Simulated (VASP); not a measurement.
All values below come from modified Becke-Johnson potential (mBJ), VASP's PBE PAW potentials (set 64) (plane waves; VASP).

A VASP calculation is set up with these files.

### KPOINTS
```
Automatic mesh
0
G
6 9 9
```

POSCAR:
```
C
3.4851170
  0.9999998619   0.0000000000   0.0000000000
  0.0000000000   0.7072543134   0.0000000000
  0.0000000000   0.0000000000   0.7236005637
C
4
Direct
  0.0005007215   0.0000000000   0.0000000000
  0.2494992785   0.0000000000   0.5000000000
  0.5005007215   0.5000000000   0.5000000000
  0.7494992785   0.5000000000   0.0000000000
```

### KPOINTS_OPT
```
k-points along high-symmetry lines
15
Line-mode
Reciprocal
  0.000000   0.000000   0.000000 ! GAMMA
  0.500000   0.500000   0.000000 ! S

  0.000000   0.000000   0.000000 ! GAMMA
  0.000000   0.000000   0.500000 ! Z

  0.000000   0.000000   0.000000 ! GAMMA
  0.500000   0.000000   0.000000 ! X

  0.000000   0.000000   0.000000 ! GAMMA
  0.000000   0.500000   0.000000 ! Y

  0.000000   0.000000   0.000000 ! GAMMA
  0.500000   0.000000   0.500000 ! U

  0.000000   0.000000   0.000000 ! GAMMA
  0.000000   0.500000   0.500000 ! T

  0.500000   0.500000   0.000000 ! S
  0.500000   0.500000   0.500000 ! R

  0.000000   0.000000   0.500000 ! Z
  0.500000   0.500000   0.500000 ! R
```

### INCAR
```
SYSTEM = C
PREC = Accurate
LORBIT = 11   ! lm-projected
LMIXTAU = .True.
ENCUT = 520
SIGMA = 0.05   ! width (eV)
LREAL = .False.   ! projection in real space or not
LASPH = .True.   ! aspherical one-centre terms
ISIF = 0
LWAVE = .False.
EDIFF = 1E-6
METAGGA = MBJ
NELM = 200   ! most electronic steps
ALGO = Normal
ISMEAR = 0
LCHARG = .False.
```

POTCAR, in this order: C (PBE.64 set). Program: vasp_std. Read from the step before: WAVECAR.

What VASP printed:

### OSZICAR
```
       N       E                     dE             d eps       ncg     rms          rms(c)
DAV:   1    -0.465600314549E+01   -0.46560E+01   -0.19306E+00  2404   0.160E+01    0.107E+00
DAV:   2    -0.522478451593E+01   -0.56878E+00   -0.42252E+00  2400   0.251E+01    0.405E+00
DAV:   3    -0.557640393788E+01   -0.35162E+00   -0.81616E-02  2992   0.295E+00    0.470E+00
DAV:   4    -0.458421772871E+01    0.99219E+00   -0.66079E-02  2428   0.279E+00    0.327E+00
DAV:   5    -0.365888697404E+01    0.92533E+00   -0.51267E-02  2576   0.199E+00    0.121E+00
DAV:   6    -0.316069278807E+01    0.49819E+00   -0.95005E-03  2800   0.116E+00    0.410E-01
DAV:   7    -0.283091618172E+01    0.32978E+00   -0.87684E-03  2476   0.105E+00    0.157E-01
DAV:   8    -0.265967662198E+01    0.17124E+00   -0.43862E-03  2620   0.744E-01    0.768E-02
DAV:   9    -0.271657740094E+01   -0.56901E-01   -0.72172E-04  2824   0.365E-01    0.109E-01
DAV:  10    -0.269879190713E+01    0.17785E-01   -0.90952E-05  2700   0.125E-01    0.762E-02
DAV:  11    -0.268807112168E+01    0.10721E-01   -0.63698E-05  2736   0.674E-02    0.261E-02
DAV:  12    -0.267946230699E+01    0.86088E-02   -0.21285E-05  2804   0.519E-02    0.109E-02
DAV:  13    -0.268032625721E+01   -0.86395E-03   -0.68578E-07  1788   0.108E-02    0.684E-03
DAV:  14    -0.267831167109E+01    0.20146E-02   -0.13253E-07  1460   0.461E-03    0.605E-03
DAV:  15    -0.267960160983E+01   -0.12899E-02   -0.31737E-07  1400   0.650E-03    0.141E-03
DAV:  16    -0.267987773627E+01   -0.27613E-03   -0.56861E-08  1372   0.276E-03    0.105E-03
DAV:  17    -0.268031915648E+01   -0.44142E-03   -0.97097E-09  1352   0.118E-03    0.428E-04
DAV:  18    -0.268051811193E+01   -0.19896E-03   -0.70030E-09  1312   0.100E-03    0.330E-04
DAV:  19    -0.268067769477E+01   -0.15958E-03   -0.19942E-09  1288   0.543E-04    0.137E-04
DAV:  20    -0.268070264646E+01   -0.24952E-04   -0.74377E-10  1264   0.333E-04    0.982E-05
DAV:  21    -0.268073833504E+01   -0.35689E-04   -0.58369E-11  1272   0.867E-05    0.331E-05
DAV:  22    -0.268075345343E+01   -0.15118E-04   -0.35876E-11  1260   0.694E-05    0.515E-06
DAV:  23    -0.268076266353E+01   -0.92101E-05   -0.17844E-11  1244   0.483E-05    0.609E-06
DAV:  24    -0.268075898688E+01    0.36766E-05   -0.84550E-12  1240   0.362E-05    0.721E-06
DAV:  25    -0.268076142026E+01   -0.24334E-05   -0.29255E-13  1236   0.839E-06    0.249E-06
DAV:  26    -0.268076205437E+01   -0.63411E-06    0.26010E-13  1244   0.480E-06
   1 F= -.26807621E+01 E0= -.26807621E+01  d E =-.169807E-21
       N       E                     dE             ncg
       N       E                     dE             ncg
```

OUTCAR:
```
------------------------ aborting loop because EDIFF is reached ----------------------------------------
  volume of cell :       21.66
      direct lattice vectors                 reciprocal lattice vectors
     3.485116519  0.000000000  0.000000000     0.286934452  0.000000000  0.000000000
     0.000000000  2.464864031  0.000000000     0.000000000  0.405701892  0.000000000
     0.000000000  0.000000000  2.521832626     0.000000000  0.000000000  0.396537022
 POSITION                                       TOTAL-FORCE (eV/Angst)
 -----------------------------------------------------------------------------------
      0.00175      0.00000      0.00000        -0.255585      0.000000      0.000000
      0.86953      0.00000      1.26092         0.255585      0.000000     -0.000000
      1.74430      1.23243      1.26092        -0.255585     -0.000000      0.000000
      2.61209      1.23243      0.00000         0.255585     -0.000000     -0.000000
 -----------------------------------------------------------------------------------
    total drift:                                0.000000      0.000000     -0.000000
  FREE ENERGIE OF THE ION-ELECTRON SYSTEM (eV)
  ---------------------------------------------------
  free  energy   TOTEN  =        -2.6807620544 eV

  energy  without entropy=       -2.6807620544  energy(sigma->0) =       -2.68076205

     CMBJ =    1.0000

     CMBJA=   -0.0120

     CMBJB=    1.0230

     CMBJE=    0.5000

    CMBJ =    1.2763

 total charge

# of ion       s       p       d       tot
------------------------------------------
    1        0.880   1.785   0.000   2.665
    2        0.880   1.785   0.000   2.665
    3        0.880   1.785   0.000   2.665
    4        0.880   1.785   0.000   2.665
--------------------------------------------------
tot          3.521   7.139   0.000  10.660
```
(Selected blocks of OUTCAR.)

OUTCAR:
```
 val. band max:       10.2457709400   @ k =   0.0000   0.0000   0.0000

 cond. band min:      14.9432802418   @ k =   0.1667   0.0000   0.0000


 Fermi energy:        10.5634699978

 k-point     1 :       0.0000    0.0000    0.0000
  band No.  band energies     occupation
      1     -12.2334      2.00000
      2      -3.2257      2.00000
      3      -2.9575      2.00000
      4       3.3490      2.00000
      5       3.8490      2.00000
      6      10.0028      2.00000
      7      10.1205      2.00000
      8      10.2458      2.00000
      9      15.1539      0.00000
     10      16.0788      0.00000
     11      16.6219      0.00000
     12      16.7562      0.00000

 k-point     2 :       0.1667    0.0000    0.0000
  band No.  band energies     occupation
      1     -11.9638      2.00000
      2      -5.7373      2.00000
      3      -0.2021      2.00000
      4       3.6153      2.00000
      5       4.1080      2.00000
      6       9.0657      2.00000
      7       9.2871      2.00000
      8       9.6011      2.00000
      9      14.9433      0.00000
     10      16.5229      0.00000
     11      16.9526      0.00000
     12      17.8359      0.00000

 k-point     3 :       0.3333    0.0000    0.0000
  band No.  band energies     occupation
      1     -11.1586      2.00000
      2      -8.0084      2.00000
      3       2.7399      2.00000
      4       4.4014      2.00000
      5       4.8704      2.00000
      6       7.3161      2.00000
      7       7.6622      2.00000
      8       7.8976      2.00000
      9      14.9739      0.00000
     10      15.9632      0.00000
     11      18.8993      0.00000
     12      20.3957      0.00000

 k-point     4 :       0.5000    0.0000    0.0000
  band No.  band energies     occupation
      1      -9.8313      2.00000
      2      -9.8313      2.00000
      3       5.5178      2.00000
      4       5.5178      2.00000
      5       5.6682      2.00000
      6       5.6682      2.00000
...
```

mBJ is a potential without an energy functional, so only the levels count.

The compound is C in the diamond structure. This cell is a film held at an in-plane strain of -2 % and -2 %.
